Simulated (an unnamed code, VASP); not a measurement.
# Al2Pd (Al-Pd-Al stack, (100) layers): VASP beside the unnamed code, part 2 of 2

One calculation is typed for both programs; each brings its own data sets. How far apart do they land? The cell is taken from a series of runs on this material, whose earlier steps may have relaxed, scaled, displaced or heated it; both programs get it as it stands.

VASP 6.6.1 and the unnamed code.

So far: Set-up; VASP: zone-centre phonons, PBEsol.

### 3. The unnamed code: zone-centre phonons, PBEsol

Level of this step: the unnamed code beside VASP: Kohn-Sham DFT, plane waves, PBEsol (unnamed code).

The unnamed code runs on its PAW soft_1 files.

The same cell, functional, mesh and smearing now go to the unnamed code, which takes its cutoff from its data sets.

File input.yaml:

```yaml
crystal:
  lattice:
    - [2.8862793373, 0.0, 0.0]
    - [0.0, 2.8862793373, 0.0]
    - [0.0, 0.0, 31.5799999848]
  atoms:
    - { symbol: Al, position: [0.0, 0.0, 0.1837152081] }
    - { symbol: Pd, position: [0.5, 0.5, 0.2357504751] }
    - { symbol: Al, position: [0.0, 0.0, 0.2877857421] }
  periodic: [true, true, false]
kpoints:
  mp_grid: { grid: [16, 16, 1] }
hamiltonian:
  xc: pbesol
  pseudopotentials: { kind: paw, paw: { folder: soft_1 }, xc_functional: pbe }
scf:
  occupations: { method: fermi_dirac, width: 0.1 }
output:
  eigenvalues: true
phonons:
  method: dfpt
  qpoints:
    - [0, 0, 0]
    - [0.0, 0.0625, 0.0]
    - [0.0, 0.1875, 0.0]
    - [0.0, 0.3125, 0.0]
    - [0.0, 0.4375, 0.0]
```

Command:

```
$ dft run input.yaml --threads 4 --pin off --max-ram 12288MiB --backend cpu --events-out ev --progress --plain --runs-dir out
```

Numbers of over 12 decimals in the logs are rounded to 6 here.

The program printed:

```text
Warning: crystal.symmetry: narrowed to the stabiliser of the run's FFT grids — unitary ops 16 → 8. A phonons.method: dfpt run fills in the rows of the dynamical matrix that it does not solve by its symmetry operations, which is exact only for operations that map its FFT grids onto themselves: filled in by any other, the frequencies could depend on the order in which like atoms are typed, or, by more than the grids' own error, on where the crystal sits among the grids' points. Excluded: 8 operations. The run can therefore solve more perturbations, solve them on more k-points, or both, and cost more. [rest of the remark cut]
Engine: dft, aarch64-unknown-linux-gnu
Pseudopotentials: kind: paw
Pseudopotential: Al, paw, valence charge 3, recommended cutoff 420 eV (normal), soft_1/Al.paw
Pseudopotential: Pd, paw, valence charge 18, recommended cutoff 420 eV (normal), soft_1/Pd.paw
Functional definition: PBEsol
  exchange = pbesol_x
  correlation = pbesol_c
Crystal: 3 atoms, lattice volume = 263.081 Å³
Basis set: ecut = 420 eV, 5117 PW (Γ), exchange–correlation on 40×40×432 points (8 copies of the dense FFT grid, shifted against one another)
Bands: 16, of which v1, the nominal top of the filled ones, is band 12 counted from 1 (11 counted from 0)
Symmetry: 16 space group operations
k-points: 45 of 256 (irreducible under 8 space group operations)
Non-local potential: Al, projectors of the file, l = 0: 2, l = 1: 2, l = 2: 1
Non-local potential: Pd, projectors of the file, l = 0: 2, l = 1: 2, l = 2: 2, l = 3: 1
PAW form: soft (Blöchl's): semilocal exchange-correlation on the pseudo side does not see the compensation charge
PAW frozen core: Al, regenerated for the run's functional, and the local potential with it (the file was generated under x = pbe(κ = 0.804, μ = 0.219515), c = pbe(β = 0.066725))
PAW frozen core: Pd, regenerated for the run's functional, and the local potential with it (the file was generated under x = pbe(κ = 0.804, μ = 0.219515), c = pbe(β = 0.066725))
PAW one-centre angular grid: Al, 110 points (default); XC on 64 Gauss nodes
PAW one-centre angular grid: Pd, 590 points (default); XC on 64 Gauss nodes
Initial density: superposition of atomic densities (neutral atoms: chi_scale 0, normalization atom)
Initial wavefunctions: pseudopotential atomic-orbital guess
Functional: x = pbesol(κ = 0.804, μ = 0.123457), c = pbesol(β = 0.046)
SCF iter   1: F=—  HF=-7959.003145 eV  |F-HF|=—  |Δ(HF+E_count)|=         —  Δρ=7.84e-2  dr2=2.53e1  ethr=3.10e-3  ⟨swp⟩=14.7  Hψ=7259  notcnv=0
preconditioner: auto → LDOS  [metal: Δε(μ)=0.020 eV  Ē_g=6.416 eV  σ=0.100 eV  W_gap=0.05  n_scr=18 (ndim 8)  ℏωp=9.2 eV  f_vac=0.735  D(μ)=1.73/eV (n_scr^D=10)  β→1.0]
SCF iter   2: F=—  HF=-7960.421291 eV  |F-HF|=—  |Δ(HF+E_count)|=    1.42e0  Δρ=8.13e-2  dr2=1.65e1  ethr=3.10e-3  ⟨swp⟩=5.2  Hψ=2840  notcnv=0
SCF iter   3: F=—  HF=-7956.171195 eV  |F-HF|=—  |Δ(HF+E_count)|=    4.25e0  Δρ=2.16e-2  dr2=1.52e0  ethr=3.10e-3  ⟨swp⟩=4.1  Hψ=2403  notcnv=0
SCF iter   4: F=—  HF=-7955.919295 eV  |F-HF|=—  |Δ(HF+E_count)|=   2.52e-1  Δρ=4.23e-3  dr2=9.47e-2  ethr=3.10e-3  ⟨swp⟩=3.4  Hψ=2019  notcnv=0
SCF iter   5: F=—  HF=-7955.913657 eV  |F-HF|=—  |Δ(HF+E_count)|=   5.64e-3  Δρ=1.70e-3  dr2=7.69e-3  ethr=3.95e-4  ⟨swp⟩=3.1  Hψ=1543  notcnv=0
SCF iter   6: F=—  HF=-7955.912280 eV  |F-HF|=—  |Δ(HF+E_count)|=   1.38e-3  Δρ=1.55e-4  dr2=5.79e-5  ethr=3.20e-5  ⟨swp⟩=3.6  Hψ=1796  notcnv=0
SCF iter   7: F=—  HF=-7955.912286 eV  |F-HF|=—  |Δ(HF+E_count)|=   6.69e-6  Δρ=8.34e-5  dr2=2.45e-5  ethr=2.41e-7  ⟨swp⟩=3.6  Hψ=1621  notcnv=0
SCF iter   8: F=—  HF=-7955.912285 eV  |F-HF|=—  |Δ(HF+E_count)|=   1.21e-6  Δρ=1.62e-5  dr2=1.36e-6  ethr=1.02e-7  ⟨swp⟩=3.0  Hψ=1330  notcnv=0
SCF iter   9: F=—  HF=-7955.912285 eV  |F-HF|=—  |Δ(HF+E_count)|=   1.14e-7  Δρ=3.27e-6  dr2=3.03e-8  ethr=5.69e-9  ⟨swp⟩=3.0  Hψ=1491  notcnv=0
SCF iter  10: F=—  HF=-7955.912285 eV  |F-HF|=—  |Δ(HF+E_count)|=   1.67e-9  Δρ=5.52e-7  dr2=6.45e-10  ethr=1.26e-10  ⟨swp⟩=4.0  Hψ=1823  notcnv=0
SCF iter  11: F=—  HF=-7955.912285 eV  |F-HF|=—  |Δ(HF+E_count)|=   2.82e-9  Δρ=1.15e-7  dr2=4.50e-11  ethr=2.69e-12  ⟨swp⟩=3.9  Hψ=1827  notcnv=0
SCF iter  12: F=-7955.912285 eV  HF=-7955.912285 eV  |F-HF|=2.91e-11  |Δ(HF+E_count)|=  3.41e-10  Δρ=2.87e-8  dr2=2.58e-12  ethr=1.00e-12  ⟨swp⟩=13.2  Hψ=5620  notcnv=0
SCF 1 converged in 12 iterations: F = -7955.912285 eV  dr2 = 2.58e-12
  greatest PAW one-centre occupation: 0.999 electrons in one spin orbital (limit 2), on the Pd atom at site 1 (counted from 0), in its partial waves of l = 0
NSCF: frozen V_eff on 45 k-points
NSCF: frozen V_eff on 81 k-points
DFPT response loops at q = (0, 0, 0) (fractional): preconditioner auto → none (partly filled bands, converged f_vac=0.744); β = 0.50; Broyden in place of MSR1
NSCF: frozen V_eff on 288 k-points
DFPT response loops at q = (0, 0.0625, 0) (fractional): mixed as the last ones told, above
NSCF: frozen V_eff on 288 k-points
DFPT response loops at q = (0, 0.1875, 0) (fractional): mixed as the last ones told, above
NSCF: frozen V_eff on 288 k-points
DFPT response loops at q = (0, 0.3125, 0) (fractional): mixed as the last ones told, above
NSCF: frozen V_eff on 288 k-points
DFPT response loops at q = (0, 0.4375, 0) (fractional): mixed as the last ones told, above
SCF converged after 12 iterations
Free energy (F): -7955.912285 eV
Harris-Foulkes:  -7955.912285 eV  (|F-HF|=2.91e-11)
Internal energy: -7955.852557 eV  (E = F + TS)
E sigma→0 (E₀):  -7955.882421 eV
Entropy (-TS):   -0.059728 eV (-19.909 meV/atom)
Fermi energy:    -4.394278 eV
--- Per-component energies (eV) ---
  E_band       = -647.377022
  E_kinetic    = 494.114428
  E_local      = -45212.568324  (includes V_loc(G=0)·N_el)
  E_nonlocal   = 391.704286
  E_hartree    = 22173.019557
  E_xc         = -212.030332
  E_vxc        = -232.890400  (∫ρ·V_xc dr)
  E_paw        = -4658.591144  (= ΣΔE_a)
  E_vpaw       = -433.776498  (= ΣTr[D̂ρ^β])
  E_aug_tail   = 0.000210  (compensation charges beyond the density's cutoff)
  E_ewald      = 19068.157959
  E_core_change = 0.340803  (= ΣΔE_core)
  E_smearing   = -0.059728  (= −TS)
  E_closure    = 0.000000  (closes the sum)
  Σ components = -7955.912285   (vs F -7955.912285, Δ=0.00e0)
--- Band table (eV; the first three rows and the last of 45) ---
  k-point 0: bands = [... 8 lower, -7.7002, -7.7002, -6.8356, -6.0925, -4.4462, -0.5648 (-0.5673°), -0.1844, 0.5565]
  k-point 1: bands = [... 8 lower, -7.7584, -7.6905, -6.8907, -6.0567, -4.3431, -0.5014 (-0.5038°), -0.1124, 0.6228]
  k-point 2: bands = [... 8 lower, -7.8984, -7.6628, -7.0426, -5.9500, -4.0632, -0.3142 (-0.3163°), 0.0998, 0.2754]
  k-point 44: bands = [... 8 lower, -5.8552, -5.6628, -5.6628, -2.8849, -1.9950, -1.9156, -1.9156, -1.5082]
  ° read free of the cell's end (the report's vacuum.weakly_bound_levels)
--- Phonons (Γ-DFPT): 6 representative perturbations + reference (Σ response iterations 25) ---
  ASR residual: 2.985e-4 → 0.000e0 eV/Å²; symmetrization residual: 2.549e-6 eV/Å²
  The last average, over the group as it would stand without the narrowing to the FFT grids, took up to 2.687e-6 eV/Å² of the zone centre's force constants
  ASR residual per site (eV/Å²): 2.49e-5 2.98e-4 2.95e-5
  Γ frequencies (cm⁻¹): 0.00 0.00 0.00 159.11 163.37 163.37 175.98 175.98 227.93
  non-analytic LO–TO correction: not included (Born effective charges unavailable; polar crystals: no LO–TO splitting at Γ)
--- Phonons (arbitrary-q DFPT): 5 explicit q-points ---
  q = [0, 0, 0] (of the zone-centre solve; hermiticity 1.25e-6, symmetrization 8.70e-12, taken by the last average 6.59e-7): -0.00 0.00 0.00 159.11 163.37 163.37 175.98 175.98 227.93
  q = [0, 0.0625, 0] (9 solved perturbations on 144 of 256 k-point pairs; hermiticity 9.07e-7, symmetrization 2.44e-9, taken by the last average 9.68e-7): -6.12 10.43 21.33 150.92 162.45 175.06 175.93 179.67 226.67
  q = [0, 0.1875, 0] (9 solved perturbations on 144 of 256 k-point pairs; hermiticity 2.05e-6, symmetrization 7.66e-9, taken by the last average 1.32e-6): -45.12 29.78 59.06 142.53 156.48 169.17 199.37 210.43 224.50
  q = [0, 0.3125, 0] (9 solved perturbations on 144 of 256 k-point pairs; hermiticity 1.68e-6, symmetrization 7.59e-9, taken by the last average 4.48e-7): -88.28 82.18 82.72 148.98 149.85 162.78 215.98 249.81 254.98
  q = [0, 0.4375, 0] (9 solved perturbations on 144 of 256 k-point pairs; hermiticity 1.95e-6, symmetrization 1.48e-9, taken by the last average 2.62e-7): -116.41 82.48 108.05 145.45 151.82 161.14 224.87 277.24 285.86
  sum rule: each row above includes the acoustic sum rule's correction from the zone centre's row sums; it moved no ω² by more than (0.87 cm⁻¹)²
```

It took 9.6 min on 4 threads of Arm Neoverse V1, shared host; peak memory 1.6 GiB.

### 4. Comparison

Known differences besides the potentials themselves: the unnamed code cuts the interaction across the vacuum, VASP repeats the sheet without a dipole correction; the data sets hold 24 valence electrons in the unnamed code (on its PAW soft_1 files) and 16 in VASP; the cutoff is 420 eV in the unnamed code and 500 eV in VASP; the unnamed code makes its cores anew for this functional, VASP keeps those of its PBE data sets. Total energies have different zeros and are not compared.

Both answers:

| quantity | unnamed code | VASP | difference |
| --- | --- | --- | --- |
| optical mode 1 (cm⁻¹) | 159.1 | 161.7 | -1.59 % |
| optical mode 2 to 3 (cm⁻¹) | 163.4 | 164.4 | -0.64 % |
| optical mode 4 to 5 (cm⁻¹) | 176.0 | 177.3 | -0.73 % |
| optical mode 6 (cm⁻¹) | 227.9 | 228.9 | -0.41 % |

Modes are paired by rising frequency, not by their patterns, so a pair may set unlike modes beside each other; they are those without the splitting of longitudinal modes. Where the cell holds vacuum, a pressure given here is an average over it and none of the material.

### 5. What came out

| Property | Result |
| --- | --- |
| r.m.s. difference of the optical zone-centre modes, each program's sorted by frequency (zone-centre phonons, PBEsol) | 1.5 cm⁻¹ |
| difference in optical mode 1 (zone-centre phonons, PBEsol) | -1.6 % |

The r.m.s. difference of the optical zone-centre modes, each program's sorted by frequency is 1.5 cm⁻¹ (zone-centre phonons, PBEsol). The data sets hold unlike numbers of valence electrons (24 in the unnamed code and 16 in VASP), so part of the differences may come from the potentials. Among the rows given in per cent, the largest difference of the zone-centre phonons, PBEsol pair is in optical mode 1, -1.6 %. Such differences can come from data sets, numerical settings and the points named under the comparisons, not from the functional's error against experiment.

[Lines on the potential files, build, host, timing and source positions are cut from VASP's logs without a mark.]

[Logs are printed without paths, hosts, clocks, repeated set-up lines and the standing remarks that a program may print on its own settings, such as how far it seeks lower states.]

[Hosts, paths, dates, database ids (printed as entryN), source tags and the programs' standing remarks are cut or masked in the printed files.]

[VASP runs that did not converge can be left out without a line of their own.]
